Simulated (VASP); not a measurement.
Level of theory: LDA (Ceperley-Alder, Perdew-Zunger), VASP's LDA PAW potentials (set 64) (plane waves; VASP).

A VASP calculation is set up with these files.

### POSCAR
```
RuCl3
1
    5.9993410000     0.0000000000     0.0000000000
   -2.9996700000     5.1955810000     0.0000000000
    0.0000000000     0.0000000000    19.7182850000
Ru Cl
6 18
Direct
  0.5555100000   0.1110200000   0.1666670000
  0.8889800000   0.4444900000   0.5000000000
  0.5555100000   0.4444900000   0.8333330000
  0.2220800000   0.4441600000   0.1666670000
  0.5558400000   0.7779200000   0.5000000000
  0.2220800000   0.7779200000   0.8333330000
  0.5359900000   0.7584300000   0.7661300000
  0.2415700000   0.7775600000   0.0994630000
  0.2224400000   0.4640100000   0.4327970000
  0.2415700000   0.4640100000   0.9005370000
  0.2224400000   0.7584300000   0.5672030000
  0.5359900000   0.7775600000   0.2338700000
  0.8887000000   0.7582400000   0.9006500000
  0.2417600000   0.1304600000   0.2339830000
  0.8695400000   0.1113000000   0.5673170000
  0.2417600000   0.1113000000   0.7660170000
  0.8695400000   0.7582400000   0.4326830000
  0.8887000000   0.1304600000   0.0993500000
  0.5357400000   0.1111600000   0.9006400000
  0.8888400000   0.4245800000   0.2339730000
  0.5754200000   0.4642600000   0.5673070000
  0.8888400000   0.4642600000   0.7660270000
  0.5754200000   0.1111600000   0.4326930000
  0.5357400000   0.4245800000   0.0993600000
```

### KPOINTS
```
K-points
0
Gamma
 2 2 2
```

**INCAR**
```
! general
SYSTEM  = RuCl3
PREC    = Accurate
ENCUT   = 150
LREAL   = Auto
LASPH   = .True.

! electronic loop
EDIFF   = 1E-6
NELM    = 100
ALGO    = Normal
LMAXMIX = 4

! smearing
ISMEAR  = 0
SIGMA   = 0.5

! spin
ISPIN   = 2

! ions
ISIF    = 2

! output
LWAVE   = .False.
LCHARG  = .False.
LORBIT  = 11
```

POTCAR, in this order: Ru_pv Cl (LDA.64 set). Program: vasp_std. The INCAR's line for the spin-polarised start is left out here.

The resulting files:

OSZICAR:
```
       N       E                     dE             d eps       ncg     rms          rms(c)
DAV:   1     0.877045235500E+03    0.87705E+03   -0.60512E+04  2560   0.552E+02
DAV:   2    -0.502589839933E+02   -0.92730E+03   -0.89398E+03  2664   0.206E+02
DAV:   3    -0.105945748384E+03   -0.55687E+02   -0.54784E+02  2360   0.501E+01
DAV:   4    -0.106908564463E+03   -0.96282E+00   -0.95992E+00  2440   0.665E+00
DAV:   5    -0.106933139217E+03   -0.24575E-01   -0.24554E-01  2432   0.916E-01    0.137E+02
DAV:   6    -0.953296331861E+02    0.11604E+02   -0.55614E+01  2264   0.243E+01    0.669E+01
DAV:   7    -0.960408346017E+02   -0.71120E+00   -0.26398E+01  2192   0.200E+01    0.339E+01
DAV:   8    -0.921550393013E+02    0.38858E+01   -0.91171E+00  2160   0.105E+01    0.496E+00
DAV:   9    -0.924871347948E+02   -0.33210E+00   -0.11041E+00  2288   0.278E+00    0.372E+00
DAV:  10    -0.927382916717E+02   -0.25116E+00   -0.21113E-01  2236   0.164E+00    0.259E+00
DAV:  11    -0.930212475802E+02   -0.28296E+00   -0.51722E-01  2260   0.266E+00    0.358E+00
DAV:  12    -0.930395063268E+02   -0.18259E-01   -0.28149E-01  2256   0.170E+00    0.151E+00
DAV:  13    -0.931747452970E+02   -0.13524E+00   -0.21025E-02  2336   0.361E-01    0.102E+00
DAV:  14    -0.932495351152E+02   -0.74790E-01   -0.12931E-02  2456   0.208E-01    0.539E-01
DAV:  15    -0.932648213875E+02   -0.15286E-01   -0.42559E-03  2504   0.131E-01    0.256E-01
DAV:  16    -0.932659502648E+02   -0.11289E-02   -0.46040E-04  2360   0.523E-02    0.125E-01
DAV:  17    -0.932661150405E+02   -0.16478E-03   -0.97939E-05  2312   0.272E-02    0.449E-02
DAV:  18    -0.932661489289E+02   -0.33888E-04   -0.30318E-05  2364   0.139E-02    0.199E-02
DAV:  19    -0.932661559175E+02   -0.69886E-05   -0.13366E-06  1428   0.328E-03    0.108E-02
DAV:  20    -0.932661569377E+02   -0.10202E-05   -0.27871E-07  1280   0.127E-03    0.691E-03
DAV:  21    -0.932661572042E+02   -0.26655E-06   -0.87434E-08  1192   0.717E-04
   1 F= -.93266157E+02 E0= -.92038362E+02  d E =-.245559E+01  mag=     0.0002
```

OUTCAR:
```
------------------------ aborting loop because EDIFF is reached ----------------------------------------
  FORCE on cell =-STRESS in cart. coord.  units (eV):
  Direction    XX          YY          ZZ          XY          YZ          ZX
  --------------------------------------------------------------------------------------
  Total     -494.1688208   -494.1686853   -483.9856111     -0.0000476      0.0000000     -0.0000000
  in kB    -1288.1876040  -1288.1872510  -1261.6422536     -0.0001240      0.0000000     -0.0000000
  external PRESSURE =   -1279.3390362 kB  Pullay stress =       0.0000000 kB
  volume of cell :      614.62
      direct lattice vectors                 reciprocal lattice vectors
     5.999341000  0.000000000  0.000000000     0.166684974  0.096235612  0.000000000
    -2.999670000  5.195581000  0.000000000     0.000000000  0.192471256  0.000000000
     0.000000000  0.000000000 19.718285000     0.000000000  0.000000000  0.050714350
 POSITION                                       TOTAL-FORCE (eV/Angst)
 -----------------------------------------------------------------------------------
      2.99967      0.57681      3.28639        -0.000000     -0.005384      0.000000
      3.99997      2.30938      9.85914         0.004662      0.002692      0.000000
      1.99937      2.30938     16.43190        -0.004662      0.002692      0.000000
      0.00000      2.30767      3.28639        -0.000000     -0.006809      0.000000
      1.00117      4.04175      9.85914         0.005897      0.003405      0.000000
     -1.00117      4.04175     16.43190        -0.005897      0.003405      0.000000
      0.94055      3.94048     15.10677        -0.084164     -0.148670      0.392739
     -0.88316      4.03988      1.96124         0.170835      0.001447      0.392739
     -0.05738      2.41080      8.53401        -0.086670      0.147224      0.392739
      0.05738      2.41080     17.75705         0.086670      0.147224     -0.392739
     -0.94055      3.94048     11.18427         0.084164     -0.148670     -0.392739
      0.88316      4.03988      4.61152        -0.170835      0.001447     -0.392739
      3.05714      3.93950     17.75927         0.090435     -0.149659     -0.403701
      1.05906      0.67782      4.61374         0.084391      0.153149     -0.403701
      4.88280      0.57827     11.18652        -0.174826     -0.003490     -0.403701
      1.11654      0.57827     15.10454         0.174826     -0.003490      0.403701
      2.94220      3.93950      8.53177        -0.090435     -0.149659      0.403701
      4.94028      0.67782      1.95901        -0.084391      0.153149      0.403701
      2.88064      0.57754     17.75908        -0.169636      0.000491     -0.397311
      4.05885      2.20594      4.61355         0.084392     -0.147154     -0.397311
      2.05951      2.41210     11.18632         0.085243      0.146663     -0.397311
      3.93983      2.41210     15.10474        -0.085243      0.146663      0.397311
      3.11870      0.57754      8.53196         0.169636      0.000491      0.397311
      1.94049      2.20594      1.95921        -0.084392     -0.147154      0.397311
 -----------------------------------------------------------------------------------
    total drift:                               -0.043013     -0.046375      0.085907
  FREE ENERGIE OF THE ION-ELECTRON SYSTEM (eV)
  ---------------------------------------------------
  free  energy   TOTEN  =       -93.2661572042 eV

  energy  without entropy=      -90.8105670195  energy(sigma->0) =      -92.03836211

 total charge

# of ion       s       p       d       tot
------------------------------------------
    1        0.319   6.546   6.316  13.182
    2        0.319   6.546   6.316  13.182
    3        0.319   6.546   6.316  13.182
    4        0.319   6.546   6.316  13.182
    5        0.319   6.546   6.316  13.182
    6        0.319   6.546   6.316  13.182
    7        1.652   3.777   0.000   5.429
    8        1.652   3.777   0.000   5.429
    9        1.652   3.777   0.000   5.429
   10        1.652   3.777   0.000   5.429
   11        1.652   3.777   0.000   5.429
   12        1.652   3.777   0.000   5.429
   13        1.652   3.778   0.000   5.430
   14        1.652   3.778   0.000   5.430
   15        1.652   3.778   0.000   5.430
   16        1.652   3.778   0.000   5.430
   17        1.652   3.778   0.000   5.430
   18        1.652   3.778   0.000   5.430
   19        1.652   3.777   0.000   5.429
   20        1.652   3.777   0.000   5.429
   21        1.652   3.777   0.000   5.429
   22        1.652   3.777   0.000   5.429
   23        1.652   3.777   0.000   5.429
   24        1.652   3.777   0.000   5.429
--------------------------------------------------
tot         31.645 107.276  37.899 176.819

 magnetization (x)

# of ion       s       p       d       tot
------------------------------------------
    1        0.000   0.000  -0.000  -0.000
    2        0.000   0.000  -0.000  -0.000
    3        0.000   0.000  -0.000  -0.000
    4        0.000   0.000  -0.000  -0.000
    5        0.000   0.000  -0.000  -0.000
    6        0.000   0.000  -0.000  -0.000
    7        0.000  -0.000   0.000  -0.000
    8        0.000  -0.000   0.000  -0.000
    9        0.000  -0.000   0.000  -0.000
   10        0.000  -0.000   0.000  -0.000
   11        0.000  -0.000   0.000  -0.000
   12        0.000  -0.000   0.000  -0.000
   13        0.000  -0.000   0.000  -0.000
   14        0.000  -0.000   0.000  -0.000
   15        0.000  -0.000   0.000  -0.000
   16        0.000  -0.000   0.000  -0.000
   17        0.000  -0.000   0.000  -0.000
   18        0.000  -0.000   0.000  -0.000
   19        0.000  -0.000   0.000  -0.000
   20        0.000  -0.000   0.000  -0.000
   21        0.000  -0.000   0.000  -0.000
   22        0.000  -0.000   0.000  -0.000
   23        0.000  -0.000   0.000  -0.000
   24        0.000  -0.000   0.000  -0.000
--------------------------------------------------
tot          0.000  -0.000  -0.000  -0.000
```
(Selected blocks of OUTCAR.)

The cut-off of 150 eV is far too low for these potentials: energy and forces are not converged in it, and the huge negative pressure is mostly Pulay error, which pulls relaxed volumes low. The run has a spin-polarised start. The moments vanished. Other spin orders were not tried in this run. The smearing of 0.5 eV is very wide and can by itself quench the moments of Ru, so this run doesn't show that RuCl3 is non-magnetic.

The structure comes from a computed database's RuCl3 entry; how it stands against other phases isn't given here. The cell was not relaxed at this level. The k-mesh is coarse (spacing up to 0.60 per Å, 2π included), so the numbers may not be converged in it.
